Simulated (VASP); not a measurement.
```
CELL_PARAMETERS angstrom
     12.14076     0.00000     0.00000
     -6.07038    10.51421     0.00000
      0.00000     0.00000    13.28787
ATOMIC_POSITIONS crystal
  Al 0.11111 0.22222 0.00034
  Al 0.22222 0.11111 0.25034
  Al 0.11111 0.22222 0.50034
  Al 0.22222 0.11111 0.75034
  Al 0.11111 0.55556 0.00034
  Al 0.22222 0.44444 0.25034
  Al 0.11111 0.55556 0.50034
  Al 0.22222 0.44444 0.75034
  Al 0.11111 0.88889 0.00034
  Al 0.22222 0.77778 0.25034
  Al 0.11111 0.88889 0.50034
  Al 0.22222 0.77778 0.75034
  Al 0.44444 0.22222 0.00034
  Al 0.55556 0.11111 0.25034
  Al 0.44444 0.22222 0.50034
  Al 0.55556 0.11111 0.75034
  Al 0.44444 0.55556 0.00034
  Al 0.55556 0.44444 0.25034
  Al 0.44444 0.55556 0.50034
  Al 0.55556 0.44444 0.75034
  Al 0.44444 0.88889 0.00034
  Al 0.55556 0.77778 0.25034
  Al 0.44444 0.88889 0.50034
  Al 0.55556 0.77778 0.75034
  Al 0.77778 0.22222 0.00034
  Al 0.88889 0.11111 0.25034
  Al 0.77778 0.22222 0.50034
  Al 0.88889 0.11111 0.75034
  Al 0.77778 0.55556 0.00034
  Al 0.88889 0.44444 0.25034
  Al 0.77778 0.55556 0.50034
  Al 0.88889 0.44444 0.75034
  Al 0.77778 0.88889 0.00034
  Al 0.88889 0.77778 0.25034
  Al 0.77778 0.88889 0.50034
  Al 0.88889 0.77778 0.75034
  As 0.11111 0.22222 0.18766
  As 0.22222 0.11111 0.43766
  As 0.11111 0.22222 0.68766
  As 0.22222 0.11111 0.93766
  As 0.11111 0.55556 0.18766
  As 0.22222 0.44444 0.43766
  As 0.11111 0.55556 0.68766
  As 0.22222 0.44444 0.93766
  As 0.11111 0.88889 0.18766
  As 0.22222 0.77778 0.43766
  As 0.11111 0.88889 0.68766
  As 0.22222 0.77778 0.93766
  As 0.44444 0.22222 0.18766
  As 0.55556 0.11111 0.43766
  As 0.44444 0.22222 0.68766
  As 0.55556 0.11111 0.93766
  As 0.44444 0.55556 0.18766
  As 0.55556 0.44444 0.43766
  As 0.44444 0.55556 0.68766
  As 0.55556 0.44444 0.93766
  As 0.44444 0.88889 0.18766
  As 0.55556 0.77778 0.43766
  As 0.44444 0.88889 0.68766
  As 0.55556 0.77778 0.93766
  As 0.77778 0.22222 0.18766
  As 0.88889 0.11111 0.43766
  As 0.77778 0.22222 0.68766
  As 0.88889 0.11111 0.93766
  As 0.77778 0.55556 0.18766
  As 0.88889 0.44444 0.43766
  As 0.77778 0.55556 0.68766
  As 0.88889 0.44444 0.93766
  As 0.77778 0.88889 0.18766
  As 0.88889 0.77778 0.43766
  As 0.77778 0.88889 0.68766
  As 0.88889 0.77778 0.93766
```

Level of theory: PBE GGA, VASP's PBE PAW potentials (set 64) (plane waves; VASP). Settings: PREC = Normal, LREAL = Auto, EDIFF = 1E-5, 400 eV cut-off, 1×1×1 Γ-centred mesh, Gaussian smearing of 0.050 eV, potentials Al As.

The supercell is sampled at Γ alone, which is coarse: total energies, pressure and levels can be off, energies of defects by several tenths of an eV.

### Question
Estimate the energy per atom (σ→0).

### Answer

The energy per atom (σ→0) is -4.583 eV/atom.

The absolute energy has meaning only against runs of the same code, potentials and settings.

The cell is a supercell, built from a database entry that may be metastable or hypothetical.
